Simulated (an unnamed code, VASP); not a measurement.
# Cross-check of Al5Ga3N8 (alloy, x = 0.375, one random ordering in a cell of 16 atoms (invented)) between VASP and the unnamed code, part 3 of 3

One calculation is typed for both programs; each brings its own data sets. How far apart do they land? The cell is generated by rule, not measured, and may not be a known phase. The cell is taken from a series of runs on this material, whose earlier steps may have relaxed, scaled, displaced or heated it; both programs get it as it stands.

VASP 6.6.1 and the unnamed code.

So far: Starting point; VASP: relaxation of cell and atoms, r2SCAN, pair 1; the unnamed code: relaxation of cell and atoms, r2SCAN, pair 1; Differences; VASP: relaxation of cell and atoms, r2SCAN, pair 2; the unnamed code: relaxation of cell and atoms, r2SCAN, pair 2.

**8. VASP: relaxation of cell and atoms, r2SCAN, pair 3**

Level of this step: r2SCAN; plane waves and PAW (Al, Ga_d, N); invented cell (VASP).

The relaxed volume is the usual yardstick between codes: in a stiff, nearly cubic crystal its relative difference is about their pressure difference at one cell divided by the bulk modulus.

Contents of INCAR:

```
SYSTEM = Al5Ga3N8
PREC = Accurate
ENCUT = 660
EDIFF = 1E-07
NELM = 120
ISMEAR = 0
SIGMA = 0.1
LREAL = .FALSE.
ALGO = Normal
METAGGA = R2SCAN
LASPH = .TRUE.
NBANDS = 63
LORBIT = 11
LWAVE = .FALSE.
LCHARG = .FALSE.
ISIF = 3
IBRION = 2
NSW = 80
EDIFFG = -0.005
GGA_COMPAT = .FALSE.
NELMIN = 4
EFERMI = MIDGAP
LMIXTAU = .TRUE.
KPAR = 4
```

Contents of POSCAR:

```
Al5Ga3N8
1.0
   -3.1289480000      3.1289480000      4.4250000000
    3.1289480000     -3.1289480000      4.4250000000
    3.1289480000      3.1289480000     -4.4250000000
Al Ga N
5 3 8
Direct
    0.2500000000      0.2500000000      0.5000000000
    0.2500000000      0.7500000000      0.0000000000
    0.2500000000      0.7500000000      0.5000000000
    0.7500000000      0.2500000000      0.0000000000
    0.7500000000      0.7500000000      0.5000000000
    0.2500000000      0.2500000000      0.0000000000
    0.7500000000      0.7500000000      0.0000000000
    0.7500000000      0.2500000000      0.5000000000
    0.3750000000      0.6250000000      0.7500000000
    0.3750000000      0.1250000000      0.2500000000
    0.3750000000      0.1250000000      0.7500000000
    0.3750000000      0.6250000000      0.2500000000
    0.8750000000      0.1250000000      0.2500000000
    0.8750000000      0.6250000000      0.7500000000
    0.8750000000      0.6250000000      0.2500000000
    0.8750000000      0.1250000000      0.7500000000
```

Contents of KPOINTS:

```
Automatic mesh
0
Gamma
4 4 4
0 0 0
```

Potentials, in the order of the species: Al, Ga_d and N (PBE family, release 64).

Started as:

```console
$ mpirun -np 4 vasp_std
```

Numbers of over 12 decimals in the logs are rounded to 6 here.

Output:

```text
[... set-up lines as in an earlier step ...]
 entering main loop
       N       E                     dE             d eps       ncg     rms          rms(c)
DAV:   1     0.114961799425E+04    0.11496E+04   -0.47881E+04  1913   0.251E+03
DAV:   2     0.984290781309E+02   -0.10512E+04   -0.95619E+03  1678   0.751E+02
DAV:   3    -0.173997645262E+03   -0.27243E+03   -0.26040E+03  2007   0.247E+02
DAV:   4    -0.196834109034E+03   -0.22836E+02   -0.22608E+02  2068   0.773E+01
[...]
DAV:  22    -0.161318331627E+03   -0.11383E-04   -0.52865E-06  2192   0.186E-02    0.332E-03
DAV:  23    -0.161318333931E+03   -0.23038E-05   -0.97814E-07  1974   0.804E-03    0.124E-03
DAV:  24    -0.161318333875E+03    0.55756E-07   -0.53633E-07  1902   0.672E-03
   1 F= -.16131833E+03 E0= -.16131833E+03  d E =-.161318E+03
[... from here on, the cycles between the ionic steps are left out ...]
   3 F= -.16156597E+03 E0= -.16156597E+03  d E =-.247638E+00
   4 F= -.16156587E+03 E0= -.16156587E+03  d E =-.247540E+00
   5 F= -.16156611E+03 E0= -.16156611E+03  d E =-.233662E-03
   6 F= -.16156618E+03 E0= -.16156618E+03  d E =-.303546E-03
   7 F= -.16156624E+03 E0= -.16156624E+03  d E =-.614982E-04
   8 F= -.16156624E+03 E0= -.16156624E+03  d E =-.632403E-04
   9 F= -.16156624E+03 E0= -.16156624E+03  d E =-.655610E-04
  10 F= -.16156626E+03 E0= -.16156626E+03  d E =-.133605E-04
 trial-energy change:   -0.000013  1 .order   -0.000018   -0.000032   -0.000004
 step:   1.0921(harm=  1.0921)  dis= 0.00030  next Energy=  -161.566262 (dE=-0.186E-04)
 reached required accuracy - stopping structural energy minimisation
```

Hardware: 4 MPI ranks of AMD EPYC 9R45 (Zen 5), shared host.

Parts of OUTCAR (step 8):

```text
  Total       -0.0063214     -0.0063214     -0.0102184      0.0000000      0.0000000     -0.0000000
  in kB       -0.0586961     -0.0586961     -0.0948807      0.0000000      0.0000000     -0.0000000
  external PRESSURE =      -0.0707576 kB  Pullay stress =       0.0000000 kB

 POSITION                                       TOTAL-FORCE (eV/Angst)
 -----------------------------------------------------------------------------------
      1.56483      1.56483      0.00000         0.001533      0.001533     -0.000000
      1.56163     -1.56163      4.41314        -0.001533      0.001533      0.000000
      3.12647      0.00000      2.20657        -0.000000     -0.000000      0.000000
     -1.56163      1.56163      4.41314         0.001533     -0.001533     -0.000000
      1.56163      1.56163      4.41314        -0.001533     -0.001533      0.000000
      0.00000      0.00000      2.20744         0.000000     -0.000000     -0.000090
      0.00000      0.00000      6.61885         0.000000     -0.000000      0.000090
      0.00000      3.12647      2.20657        -0.000000     -0.000000      0.000000
      3.12647      1.52724      1.07665         0.000000     -0.002293      0.000166
     -0.00000      1.56392      1.05197         0.000000     -0.000001     -0.002557
      1.52724      3.12647     -1.07665        -0.002293     -0.000000     -0.000166
      1.59923      0.00000      3.33649         0.002293     -0.000000     -0.000166
     -1.56255      3.12647      3.36117        -0.000001     -0.000000      0.002557
      1.56255      3.12647      3.36117         0.000001     -0.000000      0.002557
     -0.00000      1.59923      5.48979         0.000000      0.002293      0.000166
      0.00000      4.68901      1.05197        -0.000000      0.000001     -0.002557
 -----------------------------------------------------------------------------------
    total drift:                                0.000000     -0.000000      0.000000

  FREE ENERGIE OF THE ION-ELECTRON SYSTEM (eV)
  ---------------------------------------------------
  free  energy   TOTEN  =      -161.5662564025 eV

  energy  without entropy=     -161.5662564025  energy(sigma->0) =     -161.56625640

[... 2 parts as in an earlier step ...]

[... 2 further parts left out ...]
[key lines of the parts left out:]
E-fermi :   7.3205
```

**9. The unnamed code: relaxation of cell and atoms, r2SCAN, pair 3**

The same cell, functional, mesh and smearing now go to the unnamed code.

The cell is taken from a series of runs on this material, whose earlier steps may have relaxed, scaled, displaced or heated it; both programs get it as it stands.

Contents of input.yaml:

```yaml
crystal:
  lattice:
    - [-3.128948, 3.128948, 4.425]
    - [3.128948, -3.128948, 4.425]
    - [3.128948, 3.128948, -4.425]
  atoms:
    - { symbol: Al, position: [0.25, 0.25, 0.5] }
    - { symbol: Al, position: [0.25, 0.75, 0.0] }
    - { symbol: Al, position: [0.25, 0.75, 0.5] }
    - { symbol: Ga, position: [0.25, 0.25, 0.0] }
    - { symbol: Ga, position: [0.75, 0.75, 0.0] }
    - { symbol: Ga, position: [0.75, 0.25, 0.5] }
    - { symbol: Al, position: [0.75, 0.25, 0.0] }
    - { symbol: Al, position: [0.75, 0.75, 0.5] }
    - { symbol: "N", position: [0.375, 0.625, 0.75] }
    - { symbol: "N", position: [0.375, 0.125, 0.25] }
    - { symbol: "N", position: [0.375, 0.125, 0.75] }
    - { symbol: "N", position: [0.375, 0.625, 0.25] }
    - { symbol: "N", position: [0.875, 0.125, 0.25] }
    - { symbol: "N", position: [0.875, 0.625, 0.75] }
    - { symbol: "N", position: [0.875, 0.625, 0.25] }
    - { symbol: "N", position: [0.875, 0.125, 0.75] }
kpoints:
  mp_grid: { grid: [4, 4, 4] }
hamiltonian:
  xc: r2scan
  pseudopotentials: { kind: paw, paw: { folder: soft_1 } }
scf:
  occupations: { method: gaussian, width: 0.1 }
output:
  forces: true
  stress: true
  eigenvalues: true
basis:
  ecutwfc: 600.0
relax:
  adjacent_minimum: "off"
  f_tol: 0.05
  max_steps: 80
  cell: { stress_tol: 0.5 }
```

Started as:

```console
$ dft run input.yaml --threads 4 --pin off --max-ram 10240MiB --backend cpu --events-out ev --progress --plain --runs-dir out
```

Output:

```text
[...]
Crystal: 16 atoms, lattice volume = 173.289 Å³
Basis set: ecut = 600 eV, 5817 PW (Γ), exchange–correlation on 200×200×200 points (64 copies of the dense FFT grid, shifted against one another)
Bands: 63, of which v1, the nominal top of the filled ones, is band 47 counted from 1 (46 counted from 0)
Symmetry: 8 space group operations
[...]
- { symbol: N, position: [0.366827, 0.622161, 0.744666] }
    - { symbol: N, position: [0.369655, 0.119580, 0.250075] }
    - { symbol: N, position: [0.377839, 0.122505, 0.744666] }
    - { symbol: N, position: [0.377839, 0.633173, 0.255334] }
    - { symbol: N, position: [0.880420, 0.130495, 0.250075] }
    - { symbol: N, position: [0.880420, 0.630345, 0.749925] }
    - { symbol: N, position: [0.877495, 0.622161, 0.255334] }
    - { symbol: N, position: [0.869505, 0.119580, 0.749925] }
[key lines of the parts left out:]
SCF converged after 3 iterations
Free energy (F): -17171.314807 eV
Fermi energy:    9.679014 eV
P = ⅓ Tr σ = 0.1918 GPa (1.918 kbar)
```

Elapsed: 97 s, on 4 threads of Intel Xeon at 2.50GHz (Skylake/Cascade Lake), shared host; peak memory 1.2 GiB.

**10. Side by side**

Both answers:

| quantity | unnamed code | VASP | difference |
| --- | --- | --- | --- |
| volume (Å³) | 172.22 | 172.55 | -0.19 % |
| edge a after relaxation, in the typed setting (Å) | 6.244 | 6.247 | -0.05 % |

**11. Outcome**

| Property | Result |
| --- | --- |
| difference in volume (relaxation of cell and atoms, r2SCAN, pair 1) | -0.090 % |
| difference in volume (relaxation of cell and atoms, r2SCAN, pair 2) | -0.11 % |
| difference in volume (relaxation of cell and atoms, r2SCAN, pair 3) | -0.19 % |

**Reading.** The difference in volume is -0.19 % (relaxation of cell and atoms, r2SCAN, pair 3), within the 1.2 % picked in this series as the mark of a large difference, as far as the stopping tolerances let one tell. How closely two codes agree says nothing of how well the functional describes the real material.

[Lines on the potential files, build, host, timing and source positions are cut from VASP's logs without a mark.]

[Logs are printed without paths, hosts, clocks, repeated set-up lines and the standing remarks that a program may print on its own settings, such as how far it seeks lower states.]

[Hosts, paths, dates, database ids (printed as entryN), source tags and the programs' standing remarks are cut or masked in the printed files.]

[VASP runs that did not converge can be left out without a line of their own.]
